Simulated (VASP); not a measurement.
Computed with PBE GGA with D4 dispersion, VASP's PBE PAW potentials (set 64) (plane waves; VASP).

VASP input:

**INCAR**
```
! general
SYSTEM=Be2C
PREC  =Accurate
ENCUT =520
LREAL =.False.   ! projection in real space or not
LASPH =.True.

! electronic loop
EDIFF =1E-7   ! SCF stop (eV)
NELM  =100
ALGO  =Normal   ! blocked Davidson

! smearing
ISMEAR=0
SIGMA =0.05

! functional
GGA   =PE   ! PBE
IVDW  =13

! ions
ISIF  =2

! output
LWAVE =.False.
LCHARG=.False.
```

KPOINTS:
```
Automatic
0
Gamma
  9 9 9
```

### POSCAR
```
Be2C
1.0
  0.0000000000   2.1316088386   2.1316088386
  2.1316088386   0.0000000000   2.1316088386
  2.1316088386   2.1316088386   0.0000000000
Be C
2 1
direct
  0.2500000000   0.2500000000   0.2500000000
  0.7500000000   0.7500000000   0.7500000000
  0.0000000000   1.0000000000   0.0000000000
```

POTCAR, in this order: Be C (PBE.64 set). Program: vasp_std.

Output of the run:

**OSZICAR**
```
       N       E                     dE             d eps       ncg     rms          rms(c)
DAV:   1     0.379518354221E+01    0.37952E+01   -0.42386E+03   560   0.926E+02
DAV:   2    -0.182383117260E+02   -0.22033E+02   -0.20686E+02   864   0.131E+02
DAV:   3    -0.185860932783E+02   -0.34778E+00   -0.34778E+00   704   0.171E+01
DAV:   4    -0.185871735943E+02   -0.10803E-02   -0.10803E-02   816   0.103E+00
DAV:   5    -0.185871746844E+02   -0.10901E-05   -0.10901E-05   736   0.232E-02    0.550E+00
DAV:   6    -0.175016463399E+02    0.10855E+01   -0.40963E+00   584   0.116E+01    0.225E+00
DAV:   7    -0.174357273929E+02    0.65919E-01   -0.18381E-01   816   0.350E+00    0.130E+00
DAV:   8    -0.174259180890E+02    0.98093E-02   -0.10556E-02   584   0.156E+00    0.140E-01
DAV:   9    -0.174259616990E+02   -0.43610E-04   -0.57901E-05   912   0.743E-02    0.108E-01
DAV:  10    -0.174259997261E+02   -0.38027E-04   -0.10827E-04   616   0.968E-02    0.102E-02
DAV:  11    -0.174259969765E+02    0.27496E-05   -0.27626E-05   656   0.302E-02    0.278E-03
DAV:  12    -0.174259968106E+02    0.16592E-06   -0.10573E-06   656   0.886E-03    0.108E-03
DAV:  13    -0.174259968043E+02    0.63258E-08   -0.54207E-08   384   0.211E-03
   1 F= -.17933137E+02 E0= -.17933137E+02  d E =-.120295E-17
```

OUTCAR:
```
------------------------ aborting loop because EDIFF is reached ----------------------------------------
  Edisp (eV):   -0.50714
  FORCE on cell =-STRESS in cart. coord.  units (eV):
  Direction    XX          YY          ZZ          XY          YZ          ZX
  --------------------------------------------------------------------------------------
  Total       0.76591     0.76591     0.76591     0.00000     0.00000     0.00000
  in kB      63.34874    63.34874    63.34874     0.00000     0.00000     0.00000
  external pressure =       63.35 kB  Pullay stress =        0.00 kB
  volume of cell :       19.37
      direct lattice vectors                 reciprocal lattice vectors
     0.000000000  2.131608839  2.131608839    -0.234564612  0.234564612  0.234564612
     2.131608839  0.000000000  2.131608839     0.234564612 -0.234564612  0.234564612
     2.131608839  2.131608839  0.000000000     0.234564612  0.234564612 -0.234564612
  FREE ENERGIE OF THE ION-ELECTRON SYSTEM (eV)
  ---------------------------------------------------
  free  energy   TOTEN  =       -17.9331373433 eV

  energy  without entropy=      -17.9331373433  energy(sigma->0) =      -17.93313734
```
(Selected blocks of OUTCAR.)

File OUTCAR:
```
 val. band max:        8.1850263371   @ k =   0.0000   0.0000   0.0000

 cond. band min:       9.5079937913   @ k =   0.4444   0.4444   0.0000


 Fermi energy:         8.4687538032

 k-point     1 :       0.0000    0.0000    0.0000
  band No.  band energies     occupation
      1      -7.1960      2.00000
      2       8.1850      2.00000
      3       8.1850      2.00000
      4       8.1850      2.00000
      5      12.3988      0.00000
      6      12.3988      0.00000
      7      12.3988      0.00000
      8      15.4526      0.00000

 k-point     2 :       0.1111    0.0000    0.0000
  band No.  band energies     occupation
      1      -6.9939      2.00000
      2       6.5693      2.00000
      3       7.8028      2.00000
      4       7.8028      2.00000
      5      12.9535      0.00000
      6      12.9535      0.00000
      7      13.4373      0.00000
      8      15.8714      0.00000

 k-point     3 :       0.2222    0.0000    0.0000
  band No.  band energies     occupation
      1      -6.3967      2.00000
      2       3.8755      2.00000
      3       7.1236      2.00000
      4       7.1236      2.00000
      5      13.7323      0.00000
      6      13.7323      0.00000
      7      14.5257      0.00000
      8      16.8876      0.00000

 k-point     4 :       0.3333    0.0000    0.0000
  band No.  band energies     occupation
      1      -5.4548      2.00000
      2       1.3429      2.00000
      3       6.5889      2.00000
      4       6.5889      2.00000
      5      13.6737      0.00000
      6      13.6737      0.00000
      7      15.2261      0.00000
      8      17.7624      0.00000

 k-point     5 :       0.4444    0.0000    0.0000
  band No.  band energies     occupation
      1      -4.4316      2.00000
      2      -0.5122      2.00000
      3       6.3148      2.00000
      4       6.3148      2.00000
      5      13.3333      0.00000
      6      13.3333      0.00000
      7      15.6383      0.00000
...
```

The compound is Be2C in the antifluorite structure. This cell is one point of a volume scan, at 0.97 of the reference volume.
